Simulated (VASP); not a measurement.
Here is a VASP 6.6.1 calculation.

File INCAR:

```
ALGO = Fast
EDIFF = 1E-7
ENCUT = 520
GGA = PE
ISIF = 2
ISMEAR = -1
LASPH = True
LCHARG = True
LELF = True
LREAL = Auto
LVHAR = True
LWAVE = False
NBANDS = 52
NELM = 100
PREC = Accurate
SIGMA = 0.02
```

Contents of KPOINTS:

```
k-points
0
Gamma
  2 2 1
```

File POSCAR:

```
MgB9N9
1.0
    7.5300000000      0.0000000000      0.0000000000
   -3.7650000000      6.5211710000      0.0000000000
    0.0000000000      0.0000000000     13.0000000000
B N Mg
9 9 1
Direct
   -0.0119425378      0.0026222284      0.0648769231
    0.0150482460      0.3443860006      0.0739076923
   -0.0029071781      0.6727779413      0.0734923077
    0.3340893841      0.0168374668      0.0855615385
    0.3365502953      0.3398469385      0.0653846154
    0.3521833239      0.6909801936      0.0764769231
    0.6498389571      0.0037416593      0.0848153846
    0.6730128258      0.3499831549      0.0684692308
    0.6718917567      0.6774090114      0.0671384615
    0.2192793695      0.1258362954      0.0690846154
    0.2266854667      0.4649778391      0.0616307692
    0.2253077594      0.8000710302      0.0822923077
    0.5605809885      0.1317861470      0.0909076923
    0.5635963080      0.4622789373      0.0654692308
    0.5578037991      0.7914376114      0.0765230769
    0.8760302367      0.1104402875      0.0580615385
    0.8906846063      0.4449814305      0.0735384615
    0.8875602112      0.7750141807      0.0654769231
    0.3459913496      0.3573744654      0.3726692308
```

Potentials or basis: VASP PAW PBE potentials, release 64 (B, N, Mg).

The run is started by

```console
$ cat potpaw_PBE.64/B/POTCAR potpaw_PBE.64/N/POTCAR potpaw_PBE.64/Mg/POTCAR > POTCAR
$ mpirun -np 1 vasp_std > vasp.out
```

Task: Predict the largest force.

Result: 6.372 eV/Å.

Task: Estimate the band gap on the k mesh.

Result: 2.90 eV, direct.

Forces in eV/Å, atoms in the order of the input:
```
B    1.230  0.377 -0.262
B   -3.402 -1.797 -1.616
B    2.956 -0.861  0.145
B   -0.415  0.838 -0.628
B   -1.352  2.866 -0.182
B   -5.690 -2.847 -0.344
B    2.907  3.377 -1.650
B    0.515 -0.887  1.427
B   -1.184  0.349  0.136
N    0.117 -1.802  0.374
N    3.151 -0.409  0.899
N    1.420 -2.339  0.060
N   -1.697 -1.416 -0.352
N   -0.886 -2.221 -0.328
N    2.767 -0.386  0.358
N    0.863  1.455  1.923
N    0.319  2.512 -0.019
N   -1.616  3.191  0.059
Mg  -0.002  0.000 -0.001
```

Caveat: the k mesh is coarse (spacing up to 0.48 Å⁻¹), so the values aren't converged. Expect the measured gap to be larger: semilocal functionals such as PBE lack the derivative discontinuity.

The PBE single point behind this (19 atoms in its input) needed 5 min on one MPI rank of Intel Xeon Platinum 8488C (Sapphire Rapids). The host was shared, so the time is rough.
